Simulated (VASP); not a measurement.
Consider the following.

```
CELL_PARAMETERS angstrom
      3.04451     0.00000     0.00000
      0.00000     3.04451     0.00000
      0.00000     0.00000     3.33483
ATOMIC_POSITIONS crystal
  Ru 0.50000 0.50000 0.50000
  Nb 0.00000 0.00000 0.00000
```

These are PBE GGA with D3 dispersion (Becke-Johnson damping), VASP's PBE PAW potentials (set 64) (plane waves; VASP 6.6.1) values and carry that method's errors. Settings: 400 eV cut-off, 13×13×12 Γ-centred mesh, tetrahedra with Blöchl corrections, potentials Ru_pv Nb_sv.

Problem. The job: NbRu (space group P4/mmm), 2 atoms, PBE-D3(BJ), static run, 400 eV, 13×13×12 Γ-centred mesh. Roughly how much core time does it take on a busy server core?

Solution. About 80 core-seconds (one run on a shared machine, a rough figure). It had 196 irreducible k-points, 17 bands, up to 579 plane waves and 15 electronic steps.

The structure comes from a measured NbRu entry (P4/mmm) of the Crystallography Open Database, whose conditions weren't checked. It was relaxed first.
